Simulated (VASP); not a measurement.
# Be3ZnSe4 (R3m) in VASP: further runs, part 2 of 2

VASP 6.6.1. Earlier steps stand in the parts before.

### Step 3. Relaxation of cell and atoms, PBE

This run uses another cell than the first one, of 21.84 Å³/atom, 1.228 times its volume.

The input, INCAR:

```
SYSTEM = Be3ZnSe4
ALGO = Fast ; EDIFF = 1E-4
EDIFFG = -0.08 ; ENCUT = 520
GGA = PE ; IBRION = 2
ISIF = 3 ; ISMEAR = 0
LASPH = .TRUE. ; LCHARG = .FALSE.
LREAL = .FALSE. ; LWAVE = .FALSE.
NELM = 60 ; NSW = 24
PREC = Normal ; SIGMA = 0.15
```

The input, KPOINTS:

```
k-points
0
G
  4 2 2
  0 0 0
```

The input, POSCAR:

```
Be3ZnSe4
1.0
    3.9557127600      0.0000000000      0.0000000000
    0.0000000000      3.9551156700      5.5850110700
    0.0000000000     -3.9551156700      5.5850110700
Be Zn Se
3 1 4
Direct
    0.0000000000      0.3748219900      0.8751339900
    0.0000000000      0.8751339900      0.3748219900
    0.5000000000      0.8750399900      0.8750399900
    0.5000000000      0.3748100100      0.3748100100
    0.0000000000      0.9998909800      0.9998909800
    0.5000000000      0.9932349900      0.5024420000
    0.5000000000      0.5024420000      0.9932349900
    0.0000000000      0.5046250200      0.5046250200
```

Potentials or basis: VASP PAW PBE potentials, release 64 (Be, Zn, Se).

The run is started by

```
cat potpaw_PBE.64/Be/POTCAR potpaw_PBE.64/Zn/POTCAR potpaw_PBE.64/Se/POTCAR > POTCAR
mpirun -np 1 vasp_std > vasp.out
```

OUTCAR:

```text
SYSTEM = Be3ZnSe4
   EDIFF = 1E-4
   EDIFFG = -0.08
   ENCUT = 520
   GGA = PE
   IBRION = 2
   ISIF = 3
   ISMEAR = 0
   LASPH = .TRUE.
   LREAL = .FALSE.
   NELM = 60
   NSW = 24
   PREC = Normal

 ion  position               nearest neighbor table
   1  0.000  0.375  0.875-   8 2.39   7 2.41   7 2.41   5 2.42
   2  0.000  0.875  0.375-   8 2.39   6 2.41   6 2.41   5 2.42
   3  0.500  0.875  0.875-   6 2.41   7 2.41   5 2.42   5 2.42
   4  0.500  0.375  0.375-   8 2.45   8 2.45   6 2.46   7 2.46
   5  0.000  1.000  1.000-   3 2.42   3 2.42   1 2.42   2 2.42
   6  0.500  0.993  0.502-   3 2.41   2 2.41   2 2.41   4 2.46
   7  0.500  0.502  0.993-   3 2.41   1 2.41   1 2.41   4 2.46
   8  0.000  0.505  0.505-   1 2.39   2 2.39   4 2.45   4 2.45

  LATTYP: Found a base centered orthorhombic cell.
 ALAT       =     7.9102313400
 B/A-ratio  =     1.4120980361
 C/A-ratio  =     0.5000754833

  Lattice vectors:

 A1 = (   0.0000000000,   3.9551156700,  -5.5850110700)
 A2 = (   0.0000000000,   3.9551156700,   5.5850110700)
 A3 = (   3.9557127600,   0.0000000000,   0.0000000000)

Analysis of symmetry for initial positions (statically):
=====================================================================
 Subroutine PRICEL returns:
 Original cell was already a primitive cell.

 Routine SETGRP: Setting up the symmetry group for a
 base centered orthorhombic supercell.

 Subroutine GETGRP returns: Found  4 space group operations
 (whereof  4 operations were pure point group operations)
 out of a pool of  8 trial point group operations.

The static configuration has the point symmetry C_2v.

Analysis of symmetry for dynamics (positions and initial velocities):
=====================================================================
 Subroutine PRICEL returns:
 Original cell was already a primitive cell.

 Routine SETGRP: Setting up the symmetry group for a
 base centered orthorhombic supercell.

 Subroutine GETGRP returns: Found  4 space group operations
 (whereof  4 operations were pure point group operations)
 out of a pool of  8 trial point group operations.

The dynamic configuration has the point symmetry C_2v.

 Subroutine INISYM returns: Found  4 space group operations
 (whereof  4 operations are pure point group operations),
 and found     1 'primitive' translations

----------------------------------------------------------------------------------------

                                     Primitive cell

  volume of cell :     174.7584

  direct lattice vectors                    reciprocal lattice vectors
     3.955712760  0.000000000  0.000000000     0.252798942  0.000000000  0.000000000
     0.000000000  3.955115670  5.585011070     0.000000000  0.126418553  0.089525337
     0.000000000 -3.955115670  5.585011070     0.000000000 -0.126418553  0.089525337

  length of vectors
     3.955712760  6.843631245  6.843631245     0.252798942  0.154907832  0.154907832

  position of ions in fractional coordinates (direct lattice)
     0.000000000  0.374821990  0.875133990
     0.000000000  0.875133990  0.374821990
     0.500000000  0.875039990  0.875039990
     0.500000000  0.374810010  0.374810010
     0.000000000  0.999890980  0.999890980
     0.500000000  0.993234990  0.502442000
     0.500000000  0.502442000  0.993234990
     0.000000000  0.504625020  0.504625020

  ion indices of the primitive-cell ions
   primitive index   ion index
                 1           1
                 2           2
                 3           3
                 4           4
                 5           5
                 6           6
                 7           7
[... 22 lines left out ...]

 Subroutine IBZKPT returns following result:
 ===========================================

 Found      9 irreducible k-points:

 Following reciprocal coordinates:
            Coordinates               Weight
  0.000000  0.000000  0.000000      1.000000
  0.250000  0.000000  0.000000      2.000000
  0.500000  0.000000  0.000000      1.000000
  0.000000  0.500000  0.000000      2.000000
  0.250000  0.500000  0.000000      4.000000
  0.500000  0.500000  0.000000      2.000000
  0.000000  0.500000  0.500000      1.000000
  0.250000  0.500000  0.500000      2.000000
  0.500000  0.500000  0.500000      1.000000
   k-points           NKPTS =      9   k-points in BZ     NKDIM =      9   number of bands    NBANDS=     26
   number of dos      NEDOS =    301   number of ions     NIONS =      8
   total plane-waves  NPLWV =  38400
   dimension x,y,z NGX =    24 NGY =   40 NGZ =   40
   dimension x,y,z NGXF=    48 NGYF=   80 NGZF=   80
   ions per type =               3   1   4
   NGX,Y,Z   is equivalent  to a cutoff of  10.09,  9.72,  9.72 a.u.
   NGXF,Y,Z  is equivalent  to a cutoff of  20.17, 19.43, 19.43 a.u.
 SYSTEM =  Be3ZnSe4
   PREC   = normal    normal or accurate (medium, high low for compatibility)
   ISTART =      0    job   : 0-new  1-cont  2-samecut
   ICHARG =      2    charge: 1-file 2-atom 10-const
   ISPIN  =      1    spin polarized calculation?
   LNONCOLLINEAR =      F non collinear calculations
   LSORBIT =      F    spin-orbit coupling
   LASPH  =      T    aspherical Exc in radial PAW
   ENCUT  =  520.0 eV  38.22 Ry    6.18 a.u.   7.36 12.72 12.72*2*pi/ulx,y,z
   NELM   =     60;   NELMIN=  2; NELMDL= -5     # of ELM steps
   EDIFF  = 0.1E-03   stopping-criterion for ELM
   LREAL  =      F    real-space projection
   EDIFFG = -.8E-01   stopping-criterion for IOM
   NSW    =     24    number of steps for IOM
   IBRION =      2    ionic relax: 0-MD 1-quasi-New 2-CG
   NFREE  =      1    steps in history (QN), initial steepest desc. (CG)
   ISIF   =      3    stress and relaxation
   ISYM   =      2    0-nonsym 1-usesym 2-fastsym
   POTIM  = 0.5000    time-step for ionic-motion
   TEBEG  =    0.0;   TEEND  =   0.0 temperature during run
   PSTRESS=    0.0 pullay stress
   NELECT =      42.0000    total number of electrons
   NUPDOWN=      -1.0000    fix difference up-down
   EMIN   =  10.00;   EMAX   =-10.00  energy-range for DOS
   EFERMI =   0.00;   METHOD = LEGACY
   ISMEAR =     0;   SIGMA  =   0.15  broadening in eV -4-tet -1-fermi 0-gaus
   EFERMI_NEDOS =   21; number of points for ismear=-14 and -15
   IALGO  =     68    algorithm
   IMIX   =      4    mixing-type and parameters
     AMIX     =   0.40;   BMIX     =  1.00
     AMIX_MAG =   1.60;   BMIX_MAG =  1.00
  volume/ion in A,a.u.               =      21.84       147.42
  Fermi-wavevector in a.u.,A,eV,Ry     =   1.017838  1.923435 14.095553  1.035994
  Thomas-Fermi vector in A             =   2.151261
   LORBIT       =      0    0 simple, 1 ext, 2 COOP (PROOUT), +10 PAW based schemes
   GGA     = PE    functional components
   LHFCALC =     F    Hartree Fock is set to
   AEXX    =    0.0000 exact exchange contribution
   IVDW    =     0    specifies the selected vdW correction
   LEPSILON=     F    determine dielectric tensor
   LRPA    =     F    only Hartree local field effects (RPA)
 conjugate gradient relaxation of ions
 non-spin polarized calculation
 RMM-DIIS sequential band-by-band and
 Gauss-broadening in eV      SIGMA  =   0.15
  energy-cutoff  :      520.00
  volume of cell :      174.76
 maximum number of plane-waves:      4737
   NGX = 15   NGY = 25   NGZ = 25

--------------------------------------- Ionic step        1  -------------------------------------------

 number of electron      41.9999919 magnetization

 Free energy of the ion-electron system (eV)
  ---------------------------------------------------
  ext. energy  EPLUGINS =         0.00000000
  ---------------------------------------------------
  free energy    TOTEN  =       -31.51321027 eV

  energy without entropy =      -31.51321027  energy(sigma->0) =      -31.51321027

------------------------ aborting loop because EDIFF is reached ----------------------------------------

  FORCE on cell =-STRESS in cart. coord.  units (eV):
  Direction    XX          YY          ZZ          XY          YZ          ZX
  --------------------------------------------------------------------------------------
  -------------------------------------------------------------------------------------
  Total       -7.7273077     -7.9761096     -8.0380349      0.0000000      0.0000000      0.0000000
  in kB      -70.8436319    -73.1246372    -73.6923655      0.0000000      0.0000000      0.0000000
  external PRESSURE =     -72.5535448 kB  Pullay stress =       0.0000000 kB
[... 155 lines left out ...]
--------------------------------------- Ionic step        5  -------------------------------------------

 number of electron      42.0000064 magnetization

 Free energy of the ion-electron system (eV)
  ---------------------------------------------------
  ext. energy  EPLUGINS =         0.00000000
  ---------------------------------------------------
  free energy    TOTEN  =       -32.22490355 eV

  energy without entropy =      -32.22490355  energy(sigma->0) =      -32.22490355

 E-fermi :   3.4484     XC(G=0):  -9.3062

 val. band max:        2.8061373100   @ k =   0.0000   0.0000   0.0000
 cond. band min:       5.3165466934   @ k =   0.0000   0.0000   0.0000
 fundamental gap:      2.5104093833
 Fermi energy:         3.4484255467

 k-point     1 :       0.0000    0.0000    0.0000
  band No.  band energies     occupation
      1     -10.8684      2.00000
      2      -9.7227      2.00000
      3      -9.7191      2.00000
      4      -9.3219      2.00000
      5      -3.6611      2.00000
      6      -3.6051      2.00000
[... 285 lines left out ...]
  FREE ENERGIE OF THE ION-ELECTRON SYSTEM (eV)
  ---------------------------------------------------
  free  energy   TOTEN  =       -32.2249035467 eV

  energy  without entropy=      -32.2249035466  energy(sigma->0) =      -32.22490355

 reached required accuracy - stopping structural energy minimisation
```

It took 52 s on 1 thread of Intel Xeon Platinum 8488C (Sapphire Rapids), shared host; peak memory 0.22 GiB.

What came out:

| Property | Result |
| --- | --- |
| Free energy | -32.2249 eV |
| Relaxed volume | 18.90 Å³/atom |
| Relaxed cell | a = 3.775 Å, b = 6.514 Å, c = 6.514 Å, α = 70.71°, β = 90.00°, γ = 90.00° |
| Space group after relaxing (to 0.05 Å) | Amm2 (No. 38) |
| Energy gained by relaxing | 89.0 meV/atom |
| Ionic steps | 5 |
| Pressure after relaxing | 0.0 GPa |
| Largest force after relaxing | 0.055 eV/Å |
| Band gap on the k mesh | 2.51 eV, direct |

Forces in eV/Å, atoms in the order of the input:
```
Be   0.000 -0.035  0.027
Be   0.000  0.035  0.027
Be   0.000  0.000  0.005
Zn   0.000  0.000 -0.055
Se   0.000  0.000 -0.002
Se   0.000  0.016 -0.007
Se   0.000 -0.016 -0.007
Se   0.000  0.000  0.011
```

Step by step:
```
step  energy change (eV)  largest force (eV/Å)  pressure (GPa)  volume (Å³)
   1              0.0000                0.9715           -7.26       174.76
   2             -0.6588                0.8433            0.62       150.91
   3             -0.6588                0.8438            0.63       150.89
   4             -0.7083                0.2240            0.11       151.12
   5             -0.7117                0.0551           -0.02       151.20
```

Final structure:
```cif
data_structure
_symmetry_space_group_name_H-M 'P 1'
_symmetry_Int_Tables_number 1
_cell_length_a 3.7752
_cell_length_b 6.5141
_cell_length_c 6.5141
_cell_angle_alpha 70.710
_cell_angle_beta 90.000
_cell_angle_gamma 90.000
_cell_volume 151.20
loop_
_atom_site_label
_atom_site_type_symbol
_atom_site_fract_x
_atom_site_fract_y
_atom_site_fract_z
_atom_site_occupancy
Be1 Be 0.00000 0.37592 0.87411 1
Be2 Be 0.00000 0.87411 0.37592 1
Be3 Be 0.50000 0.87442 0.87442 1
Zn1 Zn 0.50000 0.37418 0.37418 1
Se1 Se 0.00000 0.00006 0.00006 1
Se2 Se 0.50000 0.98053 0.50644 1
Se3 Se 0.50000 0.50644 0.98053 1
Se4 Se 0.00000 0.51433 0.51433 1
```

Caveat: the k mesh is coarse (spacing up to 0.49 Å⁻¹), so the values aren't converged; the relaxation stopped at a loose force limit of 0.08 eV/Å, so its end isn't a converged minimum. A hybrid or GW would open this gap; PBE tends to underestimate it.

### Step 4. Relaxation of cell and atoms, PBE

This run uses another cell than the first one, of 19.51 Å³/atom, 1.096 times its volume.

INCAR is that of step 3.

The input, KPOINTS:

```
k-points
0
G
  3 3 3
  0 0 0
```

The input, POSCAR:

```
Be3ZnSe4
1.0
    5.3838083500      0.0000000000      0.0000000000
    0.0000000000      5.3838083500      0.0000000000
    0.0000000000      0.0000000000      5.3838083500
Be Zn Se
3 1 4
Direct
    0.0000000000      0.0000000000      0.5000000000
    0.0000000000      0.5000000000      0.0000000000
    0.5000000000      0.0000000000      0.0000000000
    0.5000000000      0.5000000000      0.5000000000
    0.7563347300      0.7563347300      0.2436652700
    0.7563347300      0.2436652700      0.7563347300
    0.2436652700      0.7563347300      0.7563347300
    0.2436652700      0.2436652700      0.2436652700
```

Potentials or basis: VASP PAW PBE potentials, release 64 (Be, Zn, Se).

The run is started by

```
cat potpaw_PBE.64/Be/POTCAR potpaw_PBE.64/Zn/POTCAR potpaw_PBE.64/Se/POTCAR > POTCAR
mpirun -np 1 vasp_std > vasp.out
```

OUTCAR:

```text
SYSTEM = Be3ZnSe4
   EDIFF = 1E-4
   EDIFFG = -0.08
   ENCUT = 520
   GGA = PE
   IBRION = 2
   ISIF = 3
   ISMEAR = 0
   LASPH = .TRUE.
   LREAL = .FALSE.
   NELM = 60
   NSW = 24
   PREC = Normal

 ion  position               nearest neighbor table
   1  0.000  0.000  0.500-   5 2.31   6 2.31   7 2.31   8 2.31
   2  0.000  0.500  0.000-   5 2.31   6 2.31   7 2.31   8 2.31
   3  0.500  0.000  0.000-   5 2.31   6 2.31   7 2.31   8 2.31
   4  0.500  0.500  0.500-   5 2.39   6 2.39   7 2.39   8 2.39
   5  0.756  0.756  0.244-   1 2.31   2 2.31   3 2.31   4 2.39
   6  0.756  0.244  0.756-   1 2.31   2 2.31   3 2.31   4 2.39
   7  0.244  0.756  0.756-   1 2.31   2 2.31   3 2.31   4 2.39
   8  0.244  0.244  0.244-   1 2.31   2 2.31   3 2.31   4 2.39

  LATTYP: Found a simple cubic cell.
 ALAT       =     5.3838083500

  Lattice vectors:

 A1 = (   5.3838083500,   0.0000000000,   0.0000000000)
 A2 = (   0.0000000000,   5.3838083500,   0.0000000000)
 A3 = (   0.0000000000,   0.0000000000,   5.3838083500)

Analysis of symmetry for initial positions (statically):
=====================================================================
 Subroutine PRICEL returns:
 Original cell was already a primitive cell.

 Routine SETGRP: Setting up the symmetry group for a
 simple cubic supercell.

 Subroutine GETGRP returns: Found 24 space group operations
[... 151 lines left out ...]

 Free energy of the ion-electron system (eV)
  ---------------------------------------------------
  ext. energy  EPLUGINS =         0.00000000
  ---------------------------------------------------
  free energy    TOTEN  =       -32.23953570 eV

  energy without entropy =      -32.23953570  energy(sigma->0) =      -32.23953570

------------------------ aborting loop because EDIFF is reached ----------------------------------------

  FORCE on cell =-STRESS in cart. coord.  units (eV):
  Direction    XX          YY          ZZ          XY          YZ          ZX
  --------------------------------------------------------------------------------------
  -------------------------------------------------------------------------------------
  Total       -1.8166040     -1.8166040     -1.8166040      0.0000000      0.0000000     -0.0000000
  in kB      -18.6509982    -18.6509982    -18.6509982      0.0000000      0.0000000     -0.0000000
  external PRESSURE =     -18.6509982 kB  Pullay stress =       0.0000000 kB
[... 197 lines left out ...]
--------------------------------------- Ionic step        6  -------------------------------------------

 number of electron      41.9999902 magnetization

 Free energy of the ion-electron system (eV)
  ---------------------------------------------------
  ext. energy  EPLUGINS =         0.00000000
  ---------------------------------------------------
  free energy    TOTEN  =       -32.36664884 eV

  energy without entropy =      -32.36664884  energy(sigma->0) =      -32.36664884

 E-fermi :   3.3421     XC(G=0):  -9.3048

 val. band max:        2.6336633946   @ k =   0.0000   0.0000   0.0000
 cond. band min:       5.3903726343   @ k =   0.0000   0.0000   0.0000
 fundamental gap:      2.7567092396
 Fermi energy:         3.3421437533

 k-point     1 :       0.0000    0.0000    0.0000
  band No.  band energies     occupation
      1     -10.8721      2.00000
      2      -9.3583      2.00000
      3      -9.3583      2.00000
      4      -9.3583      2.00000
      5      -3.5615      2.00000
      6      -3.5615      2.00000
[... 140 lines left out ...]
  FREE ENERGIE OF THE ION-ELECTRON SYSTEM (eV)
  ---------------------------------------------------
  free  energy   TOTEN  =       -32.3666488413 eV

  energy  without entropy=      -32.3666488413  energy(sigma->0) =      -32.36664884

 reached required accuracy - stopping structural energy minimisation
```

CONTCAR:

```text
Be3ZnSe4
   1.00000000000000
     5.3299916869479036    0.0000000000000000    0.0000000000000000
     0.0000000000000000    5.3299916869479036    0.0000000000000000
     0.0000000000000000    0.0000000000000000    5.3299916869479036
  Be              Zn              Se
     3     1     4
Direct
     0.0000000000000000    0.0000000000000000    0.5000000000000000
     0.0000000000000000    0.5000000000000000    0.0000000000000000
     0.5000000000000000    0.0000000000000000    0.0000000000000000
     0.5000000000000000    0.5000000000000000    0.5000000000000000
     0.7631213368555769    0.7631213368555769    0.2368786631444232
     0.7631213368555769    0.2368786631444232    0.7631213368555769
     0.2368786631444232    0.7631213368555769    0.7631213368555769
     0.2368786631444232    0.2368786631444232    0.2368786631444232

  0.00000000E+00  0.00000000E+00  0.00000000E+00
  0.00000000E+00  0.00000000E+00  0.00000000E+00
  0.00000000E+00  0.00000000E+00  0.00000000E+00
  0.00000000E+00  0.00000000E+00  0.00000000E+00
  0.00000000E+00  0.00000000E+00  0.00000000E+00
  0.00000000E+00  0.00000000E+00  0.00000000E+00
  0.00000000E+00  0.00000000E+00  0.00000000E+00
  0.00000000E+00  0.00000000E+00  0.00000000E+00
```

Run time: 35 s. Hardware: 1 thread of Intel Xeon Platinum 8488C (Sapphire Rapids), shared host; peak memory 0.18 GiB.

What came out:

- Free energy: -32.3666 eV
- Relaxed volume: 18.93 Å³/atom
- Relaxed cell: a = 5.330 Å, b = 5.330 Å, c = 5.330 Å, α = 90.00°, β = 90.00°, γ = 90.00°
- Space group after relaxing (to 0.05 Å): P-43m (No. 215)
- Energy gained by relaxing: 15.9 meV/atom
- Ionic steps: 6
- Pressure after relaxing: -0.2 GPa
- Largest force after relaxing: 0.033 eV/Å
- Band gap on the k mesh: 2.76 eV, direct

Forces on the atoms (eV/Å):
```
Be   0.000  0.000  0.000
Be   0.000  0.000  0.000
Be   0.000  0.000  0.000
Zn   0.000  0.000  0.000
Se  -0.019 -0.019  0.019
Se  -0.019  0.019 -0.019
Se   0.019 -0.019 -0.019
Se   0.019  0.019  0.019
```

Step by step:
```csv
step,energy change (eV),largest force (eV/Å),pressure (GPa),volume (Å³)
1,0.0000,0.8065,-1.87,156.05
2,-0.1139,0.3123,0.33,150.98
3,-0.1202,0.1896,0.56,149.80
4,-0.1202,0.1295,1.16,149.25
5,-0.1204,0.1698,0.90,149.56
6,-0.1271,0.0327,-0.25,151.42
```

Final structure:
```
CELL_PARAMETERS angstrom
5.32999 0.00000 0.00000
0.00000 5.32999 0.00000
0.00000 0.00000 5.32999
ATOMIC_POSITIONS crystal
Be 0.00000 0.00000 0.50000
Be 0.00000 0.50000 0.00000
Be 0.50000 0.00000 0.00000
Zn 0.50000 0.50000 0.50000
Se 0.76312 0.76312 0.23688
Se 0.76312 0.23688 0.76312
Se 0.23688 0.76312 0.76312
Se 0.23688 0.23688 0.23688
```

Caveat: an odd mesh through Γ misses points on the zone boundary, where band edges often lie; the relaxation stopped at a loose force limit of 0.08 eV/Å, so its end isn't a converged minimum.

### Step 5. The runs side by side

```csv
k mesh,mesh quality,gap on the mesh (eV),pressure (GPa),relaxed volume (Å³/atom),largest force (eV/Å)
4 × 4 × 4,coarse,2.24,0.3,18.89,0.06
4 × 2 × 2,coarse,2.51,0.0,18.90,0.06
3 × 3 × 3,not flagged,2.76,-0.2,18.93,0.03
```

Alike in all rows: task relaxation of cell and atoms; level PBE; potentials or basis VASP PAW PBE potentials, release 64 (Be, Zn, Se); no spin polarisation; cell relaxed; cutoff (eV) 520; smearing gaussian 0.15 eV.

Caveats: some runs use coarse meshes; the relaxation stopped at a loose force limit of 0.08 eV/Å, so its end isn't a converged minimum; an odd mesh through Γ misses points on the zone boundary, where band edges often lie (some runs).

Absolute energies hang on the potentials; compare differences alone.
